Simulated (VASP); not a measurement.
Here is the system:

```xyz
2
Lattice="0.0000 2.7518 2.6693 2.6693 0.0000 2.6693 2.6693 2.7518 0.0000" Properties=species:S:1:pos:R:3 pbc="T T T"
Mg     0.0000     0.0000     0.0000
Se     2.6693     2.7518     2.6693
```

All values below come from PBE GGA, VASP's PBE PAW potentials (set 64) (plane waves; VASP). Numerical set-up: 480 eV cut-off, 8×8×8 Γ-centred mesh, Gaussian smearing of 0.050 eV, potentials Mg Se.

**Question.** Predict the energy per atom (σ→0), pressure.

**Answer.** 
```json
{
  "energy per atom (σ→0)": "-3.725 eV/atom",
  "pressure": "4.40 GPa"
}
```

The absolute energy has meaning only against runs of the same code, potentials and settings.

The compound is MgSe in the rock salt structure. This cell was strained or had an atom moved on purpose.
